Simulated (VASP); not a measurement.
Data:

```
CELL_PARAMETERS angstrom
      0.00000     2.68047     2.60240
      2.68047     0.00000     2.60240
      2.68047     2.68047     0.00000
ATOMIC_POSITIONS crystal
  Sr 0.00000 0.00000 0.00000
  O  0.50000 0.50000 0.50000
```

Level of theory: PBE GGA, VASP's PBE PAW potentials (set 64) (plane waves; VASP 6.6.1). Settings: 600 eV cut-off, 8×8×8 Γ-centred mesh, Gaussian smearing of 0.050 eV, potentials Sr_sv O.

Task: Give the stress tensor in GPa (positive for a compressed cell).

Result: 
```
-5.13   0.00   0.00
 0.00  -5.13   0.00
 0.00   0.00  -2.64
```
The pressure is its mean diagonal, -4.30 GPa.

The compound is SrO in the rock salt structure. This cell was strained or had an atom moved on purpose.
